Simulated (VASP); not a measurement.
# BiSb (zincblende type) (F-43m) in VASP: a series of runs, part 2 of 3

VASP 6.6.1. The steps go on from the part before.

## 3. Single point, PBEsol

Input file INCAR:

```
SYSTEM = BiSb
ALGO = Normal
EDIFF = 1E-6
ENCUT = 520
GGA = PS
ISIF = 2
ISMEAR = -1
LASPH = .TRUE.
LCHARG = .TRUE.
LELF = .TRUE.
LREAL = .FALSE.
LVHAR = .TRUE.
LWAVE = .FALSE.
NBANDS = 17
NELM = 80
PREC = Accurate
SIGMA = 0.08
```

Input file KPOINTS:

```
k-points
0
G
  12 12 12
  0 0 0
```

Input file POSCAR:

```
BiSb
1.0
    0.0000000000      3.2041440552      3.2041440552
    3.2041440552      0.0000000000      3.2041440552
    3.2041440552      3.2041440552      0.0000000000
Bi Sb
1 1
Direct
    0.0000000000      0.0000000000      0.0000000000
    0.2500000000      0.2500000000      0.2500000000
```

Potentials or basis: VASP PAW PBE potentials, release 64 (Bi_d, Sb).

On the command line:

```bash
cat potpaw_PBE.64/Bi_d/POTCAR potpaw_PBE.64/Sb/POTCAR > POTCAR
mpirun -np 1 vasp_std > vasp.out
```

OUTCAR:

```text
SYSTEM = BiSb
   EDIFF = 1E-6
   ENCUT = 520
   GGA = PS
   ISIF = 2
   ISMEAR = -1
   LASPH = .TRUE.
   LREAL = .FALSE.
   NELM = 80
   PREC = Accurate

 ion  position               nearest neighbor table
   1  0.000  0.000  0.000-   2 2.77   2 2.77   2 2.77   2 2.77
   2  0.250  0.250  0.250-   1 2.77   1 2.77   1 2.77   1 2.77

  LATTYP: Found a face centered cubic cell.
 ALAT       =     6.4082881104

  Lattice vectors:

 A1 = (   0.0000000000,   3.2041440552,   3.2041440552)
 A2 = (   3.2041440552,   0.0000000000,   3.2041440552)
 A3 = (   3.2041440552,   3.2041440552,   0.0000000000)

Analysis of symmetry for initial positions (statically):
=====================================================================
 Subroutine PRICEL returns:
 Original cell was already a primitive cell.

 Routine SETGRP: Setting up the symmetry group for a
 face centered cubic supercell.

 Subroutine GETGRP returns: Found 24 space group operations
 (whereof 24 operations were pure point group operations)
 out of a pool of 48 trial point group operations.

The static configuration has the point symmetry T_d .

Analysis of symmetry for dynamics (positions and initial velocities):
=====================================================================
 Subroutine PRICEL returns:
 Original cell was already a primitive cell.

 Routine SETGRP: Setting up the symmetry group for a
 face centered cubic supercell.

 Subroutine GETGRP returns: Found 24 space group operations
 (whereof 24 operations were pure point group operations)
 out of a pool of 48 trial point group operations.

The dynamic configuration has the point symmetry T_d .

 Subroutine INISYM returns: Found 24 space group operations
 (whereof 24 operations are pure point group operations),
 and found     1 'primitive' translations

[... 111 lines left out ...]
   IALGO  =     38    algorithm
   IMIX   =      4    mixing-type and parameters
     AMIX     =   0.40;   BMIX     =  1.00
     AMIX_MAG =   1.60;   BMIX_MAG =  1.00
  volume/ion in A,a.u.               =      32.90       221.99
  Fermi-wavevector in a.u.,A,eV,Ry     =   1.100769  2.080152 16.486071  1.211692
  Thomas-Fermi vector in A             =   2.237185
   LORBIT       =      0    0 simple, 1 ext, 2 COOP (PROOUT), +10 PAW based schemes
   GGA     = PS    functional components
   LHFCALC =     F    Hartree Fock is set to
   AEXX    =    0.0000 exact exchange contribution
   IVDW    =     0    specifies the selected vdW correction
   LEPSILON=     F    determine dielectric tensor
   LRPA    =     F    only Hartree local field effects (RPA)
 non-spin polarized calculation
  energy-cutoff  :      520.00
  volume of cell :       65.79
 maximum number of plane-waves:      1807
 NGX is ok and might be reduce to    36
   NGX = 17   NGY = 17   NGZ = 17

 number of electron      20.0000005 magnetization

 Free energy of the ion-electron system (eV)
  ---------------------------------------------------
  ext. energy  EPLUGINS =         0.00000000
  ---------------------------------------------------
  free energy    TOTEN  =        -7.39322768 eV

  energy without entropy =       -7.37684824  energy(sigma->0) =       -7.38503796

 E-fermi :   6.8872     XC(G=0):  -9.4545

 val. band max:        6.8742030820   @ k =   0.5000   0.3333   0.1667
 cond. band min:       6.9713036473   @ k =  -0.4167   0.3333   0.1667
 fundamental gap:      0.0971005653
 Fermi energy:         6.8872094428

 k-point     1 :       0.0000    0.0000    0.0000
  band No.  band energies     occupation
      1     -16.4261      2.00000
      2     -16.4261      2.00000
      3     -16.4261      2.00000
      4     -16.3652      2.00000
      5     -16.3652      2.00000
      6      -7.3034      2.00000
[... 457 lines left out ...]
      4     -16.3659      2.00000
      5     -16.3648      2.00000
      6      -5.7089      2.00000
[... 9 lines left out ...]
     16      13.5934      0.00000
     17      15.8315      0.00000

 [... further k-points ...]

------------------------ aborting loop because EDIFF is reached ----------------------------------------

  FORCE on cell =-STRESS in cart. coord.  units (eV):
  Direction    XX          YY          ZZ          XY          YZ          ZX
  --------------------------------------------------------------------------------------
  -------------------------------------------------------------------------------------
  Total        6.8832608      6.8832608      6.8832608      0.0000000     -0.0000000      0.0000000
  in kB      167.6249682    167.6249682    167.6249682      0.0000000     -0.0000000      0.0000000
  external PRESSURE =     167.6249682 kB  Pullay stress =       0.0000000 kB

 VOLUME and BASIS-vectors are now :
 -----------------------------------------------------------------------------
  energy-cutoff  :      520.00
  volume of cell :       65.79
      direct lattice vectors                 reciprocal lattice vectors
     0.000000000  3.204144055  3.204144055    -0.156047915  0.156047915  0.156047915
     3.204144055  0.000000000  3.204144055     0.156047915 -0.156047915  0.156047915
     3.204144055  3.204144055  0.000000000     0.156047915  0.156047915 -0.156047915

 POSITION                                       TOTAL-FORCE (eV/Angst)
 -----------------------------------------------------------------------------------
      0.00000      0.00000      0.00000         0.000000     -0.000000      0.000000
      1.60207      1.60207      1.60207        -0.000000      0.000000     -0.000000
 -----------------------------------------------------------------------------------
    total drift:                               -0.000000     -0.000000     -0.000000

  FREE ENERGIE OF THE ION-ELECTRON SYSTEM (eV)
  ---------------------------------------------------
  free  energy   TOTEN  =        -7.3932276761 eV

  energy  without entropy=       -7.3768482356  energy(sigma->0) =       -7.38503796
```

OSZICAR:

```text
N       E                     dE             d eps       ncg     rms          rms(c)
DAV:   1     0.152557534625E+03    0.15256E+03   -0.95987E+03  2448   0.116E+03
DAV:   2     0.306930998262E+01   -0.14949E+03   -0.14649E+03  2796   0.306E+02
DAV:   3    -0.720157203212E+01   -0.10271E+02   -0.10193E+02  3046   0.871E+01
DAV:   4    -0.746372693042E+01   -0.26215E+00   -0.26200E+00  3042   0.157E+01
DAV:   5    -0.747506404024E+01   -0.11337E-01   -0.11337E-01  3443   0.294E+00    0.285E+00
DAV:   6    -0.741260986530E+01    0.62454E-01   -0.69300E-02  2857   0.173E+00    0.171E+00
DAV:   7    -0.739383310544E+01    0.18777E-01   -0.49422E-02  2912   0.120E+00    0.528E-01
DAV:   8    -0.739325041993E+01    0.58269E-03   -0.48569E-03  3435   0.493E-01    0.143E-01
DAV:   9    -0.739323819973E+01    0.12220E-04   -0.29618E-04  3009   0.121E-01    0.216E-02
DAV:  10    -0.739322720135E+01    0.10998E-04   -0.29577E-05  2753   0.347E-02    0.595E-03
DAV:  11    -0.739322767614E+01   -0.47479E-06   -0.56108E-06  3248   0.227E-02
   1 F= -.73932277E+01 E0= -.73850380E+01  d E =-.163794E-01
```

stdout:

```text
POSCAR found type information on POSCAR BiSb
 POSCAR found :  2 types and       2 ions
 scaLAPACK will be used
 -----------------------------------------------------------------------------
|                                                                             |
|                                                                             |
|     You enforced a specific xc type in the INCAR file but a different       |
|     I HOPE YOU KNOW WHAT YOU ARE DOING!                                     |
|                                                                             |
 -----------------------------------------------------------------------------

 LDA part: xc-table for (Slater+PW92), standard interpolation
 POSCAR, INCAR and KPOINTS ok, starting setup
 FFT: planning ... GRIDC
 FFT: planning ... GRID_SOFT
 FFT: planning ... GRID
 WAVECAR not read
 entering main loop
```

Wall time 59 s (1 thread of Intel Xeon 8481C, shared host); peak memory 0.26 GiB.

Results:

* Free energy: -7.3932 eV
* Pressure: 16.8 GPa
* Band gap on the k mesh: zero (bands 10 and 11 overlap by 1.65 eV)

Levels at points of the mesh, in eV from the Fermi level:
| k point | band 6 | band 7 | band 8 | band 9 | band 10 | band 11 | band 12 | band 13 | band 14 | band 15 |
| --- | --- | --- | --- | --- | --- | --- | --- | --- | --- | --- |
| (0.00, 0.00, 0.00) | -14.19 | -5.08 | -1.99 | -1.99 | -1.99 | 0.50 | 0.50 | 0.50 | 3.35 | 7.01 |
| (0.50, 0.00, 0.00) | -12.79 | -9.31 | -3.17 | -3.17 | -2.68 | 1.76 | 1.76 | 4.47 | 6.37 | 7.13 |
| (0.50, 0.50, 0.00) | -11.91 | -10.24 | -4.45 | -4.45 | -1.06 | -0.75 | 5.83 | 5.83 | 6.96 | 7.84 |

Caveat: the cell stands under pressure; the PAW data sets were made with another functional, which shifts forces and pressure a little; spin-orbit coupling is left out, which moves the levels of the heavy elements.

## 4. Single point, PBEsol (39.82 Å³/atom)

This run uses another cell than the first one, of 39.82 Å³/atom.

Input file INCAR:

```
  PREC = Accurate
  ENCUT = 520
  EDIFF = 1E-6
  ISMEAR = -1
  SIGMA = 0.08
  LREAL = False
  LASPH = True
  NELM = 100
  ALGO = Normal
  ISIF = 2
  LWAVE = False
  LCHARG = True
  GGA = PS
  LELF = True
  LVHAR = True
  NBANDS = 17
```

Input file KPOINTS:

```
Automatic mesh
0
Gamma
  12 12 12
```

Input file POSCAR:

```
BiSb
1.0
    0.0000000000      3.4148380480      3.4148380480
    3.4148380480      0.0000000000      3.4148380480
    3.4148380480      3.4148380480      0.0000000000
Bi Sb
1 1
Direct
    0.0000000000      0.0000000000      0.0000000000
    0.2500000000      0.2500000000      0.2500000000
```

On the command line:

```bash
cat potpaw_PBE.64/Bi_d/POTCAR potpaw_PBE.64/Sb/POTCAR > POTCAR
mpirun -np 1 vasp_std > vasp.out
```

Wall time 62 s (1 thread of Intel Xeon 8481C, shared host); peak memory 0.27 GiB.

Results (log left out):

```
Free energy            : -8.1852 eV
Pressure               : 3.4 GPa
Band gap on the k mesh : zero (bands 10 and 11 overlap by 1.05 eV)
```

Levels at points of the mesh, in eV from the Fermi level:
```csv
k point,band 7,band 8,band 9,band 10,band 11,band 12,band 13,band 14
"(0.00, 0.00, 0.00)",-5.96,-1.66,-1.66,-1.66,0.69,0.69,0.69,3.50
"(0.50, 0.00, 0.00)",-8.66,-2.57,-2.57,-2.48,1.82,1.82,4.48,5.37
"(0.50, 0.50, 0.00)",-9.42,-3.56,-3.56,-0.70,-0.41,4.87,4.87,6.20
```

Caveat: the cell stands under pressure; the PAW data sets were made with another functional, which shifts forces and pressure a little; spin-orbit coupling is left out, which moves the levels of the heavy elements.

## 5. Single point, PBEsol

This run uses another cell than the first one, of 43.28 Å³/atom.

Input file INCAR:

```
SYSTEM = BiSb
ALGO = Normal ; EDIFF = 1E-6
ENCUT = 520 ; GGA = PS
ISIF = 2 ; ISMEAR = -1
LASPH = .True. ; LCHARG = .False.
LREAL = .False. ; LWAVE = .False.
NBANDS = 17 ; NELM = 60
PREC = Accurate ; SIGMA = 0.08
```

Input file KPOINTS:

```
k-points
0
Gamma
  12 12 12
  0 0 0
```

Input file POSCAR:

```
BiSb
1.0
    0.0000000000      3.5110808966      3.5110808966
    3.5110808966      0.0000000000      3.5110808966
    3.5110808966      3.5110808966      0.0000000000
Bi Sb
1 1
Direct
    0.0000000000      0.0000000000      0.0000000000
    0.2500000000      0.2500000000      0.2500000000
```

On the command line:

```bash
cat potpaw_PBE.64/Bi_d/POTCAR potpaw_PBE.64/Sb/POTCAR > POTCAR
mpirun -np 1 vasp_std > vasp.out
```

It took 92 s on 1 thread of Intel Xeon 8481C, shared host; peak memory 0.3 GiB.

The run converged. Its results:

| Property | Result |
| --- | --- |
| Free energy | -8.2550 eV |
| Pressure | 0.0 GPa |
| Band gap on the k mesh | zero (bands 10 and 11 overlap by 0.84 eV) |

Levels at points of the mesh, in eV from the Fermi level:
| k point | band 8 | band 9 | band 10 | band 11 | band 12 | band 13 |
| --- | --- | --- | --- | --- | --- | --- |
| (0.00, 0.00, 0.00) | -1.53 | -1.53 | -1.53 | 0.73 | 0.73 | 0.73 |
| (0.50, 0.00, 0.00) | -2.37 | -2.35 | -2.35 | 1.80 | 1.80 | 4.14 |
| (0.50, 0.50, 0.00) | -3.24 | -3.24 | -0.59 | -0.32 | 4.46 | 4.46 |

Caveat: the PAW data sets were made with another functional, which shifts forces and pressure a little; spin-orbit coupling is left out, which moves the levels of the heavy elements.

## 6. Single point, PBEsol

This run uses another cell than the first one, of 39.82 Å³/atom.

Input file INCAR:

```
PREC = Accurate
ENCUT = 520
EDIFF = 1E-6
ISMEAR = -1
SIGMA = 0.08
LREAL = False
LASPH = True
NELM = 60
ALGO = Normal
ISIF = 2
LWAVE = False
LCHARG = True
GGA = PS
LELF = True
LVHAR = True
NBANDS = 17
```

Input file KPOINTS:

```
Automatic mesh
0
Gamma
  15 15 15
```

Input file POSCAR:

```
BiSb
1.0
    0.0000000000      3.4148380480      3.4148380480
    3.4148380480      0.0000000000      3.4148380480
    3.4148380480      3.4148380480      0.0000000000
Bi Sb
1 1
Direct
    0.0000000000      0.0000000000      0.0000000000
    0.2500000000      0.2500000000      0.2500000000
```

Potentials or basis: VASP PAW PBE potentials, release 64 (Bi_d, Sb).

On the command line:

```bash
cat potpaw_PBE.64/Bi_d/POTCAR potpaw_PBE.64/Sb/POTCAR > POTCAR
mpirun -np 1 vasp_std > vasp.out
```

OUTCAR:

```text
PREC = Accurate
   ENCUT = 520
   EDIFF = 1E-6
   ISMEAR = -1
   LREAL = False
   LASPH = True
   NELM = 60
   ISIF = 2
   GGA = PS

 ion  position               nearest neighbor table
   1  0.000  0.000  0.000-   2 2.96   2 2.96   2 2.96   2 2.96
   2  0.250  0.250  0.250-   1 2.96   1 2.96   1 2.96   1 2.96

  LATTYP: Found a face centered cubic cell.
 ALAT       =     6.8296760960

  Lattice vectors:

 A1 = (   0.0000000000,   3.4148380480,   3.4148380480)
[... 664 lines left out ...]

------------------------ aborting loop because EDIFF is reached ----------------------------------------

  FORCE on cell =-STRESS in cart. coord.  units (eV):
  Direction    XX          YY          ZZ          XY          YZ          ZX
  --------------------------------------------------------------------------------------
  -------------------------------------------------------------------------------------
  Total        1.7155808      1.7155808      1.7155808      0.0000000      0.0000000     -0.0000000
  in kB       34.5128978     34.5128978     34.5128978      0.0000000      0.0000000     -0.0000000
  external PRESSURE =      34.5128978 kB  Pullay stress =       0.0000000 kB

 VOLUME and BASIS-vectors are now :
 -----------------------------------------------------------------------------
  energy-cutoff  :      520.00
  volume of cell :       79.64
      direct lattice vectors                 reciprocal lattice vectors
     0.000000000  3.414838048  3.414838048    -0.146419828  0.146419828  0.146419828
     3.414838048  0.000000000  3.414838048     0.146419828 -0.146419828  0.146419828
     3.414838048  3.414838048  0.000000000     0.146419828  0.146419828 -0.146419828

 POSITION                                       TOTAL-FORCE (eV/Angst)
 -----------------------------------------------------------------------------------
      0.00000      0.00000      0.00000        -0.000000     -0.000000     -0.000000
      1.70742      1.70742      1.70742         0.000000      0.000000      0.000000
 -----------------------------------------------------------------------------------
    total drift:                               -0.000000     -0.000000     -0.000000

  FREE ENERGIE OF THE ION-ELECTRON SYSTEM (eV)
  ---------------------------------------------------
  free  energy   TOTEN  =        -8.1823825986 eV

  energy  without entropy=       -8.1610178550  energy(sigma->0) =       -8.17170023
```

stdout:

```text
POSCAR found type information on POSCAR BiSb
 POSCAR found :  2 types and       2 ions
 scaLAPACK will be used
 -----------------------------------------------------------------------------
|                                                                             |
|                                                                             |
|     You enforced a specific xc type in the INCAR file but a different       |
|     I HOPE YOU KNOW WHAT YOU ARE DOING!                                     |
|                                                                             |
 -----------------------------------------------------------------------------

 LDA part: xc-table for (Slater+PW92), standard interpolation
 POSCAR, INCAR and KPOINTS ok, starting setup
 FFT: planning ... GRIDC
 FFT: planning ... GRID_SOFT
 FFT: planning ... GRID
 WAVECAR not read
 entering main loop
```

It took 98 s on 1 thread of Intel Xeon 8481C, shared host; peak memory 0.32 GiB.

Results:

- Free energy: -8.1824 eV
- Pressure: 3.5 GPa
- Band gap on the k mesh: zero (bands 10 and 11 overlap by 0.89 eV)

Levels at points of the mesh, in eV from the Fermi level:
```
           k point  band 6  band 7  band 8  band 9  band 10  band 11  band 12  band 13  band 14  band 15
(0.00, 0.00, 0.00)  -12.80   -5.98   -1.67   -1.67    -1.67     0.67     0.67     0.67     3.48     6.80
```

Caveat: the cell stands under pressure; the PAW data sets were made with another functional, which shifts forces and pressure a little; spin-orbit coupling is left out, which moves the levels of the heavy elements.

[end of part 2 of 3]

The gap in the log of VASP goes by the Fermi energy; the results here count the filled bands.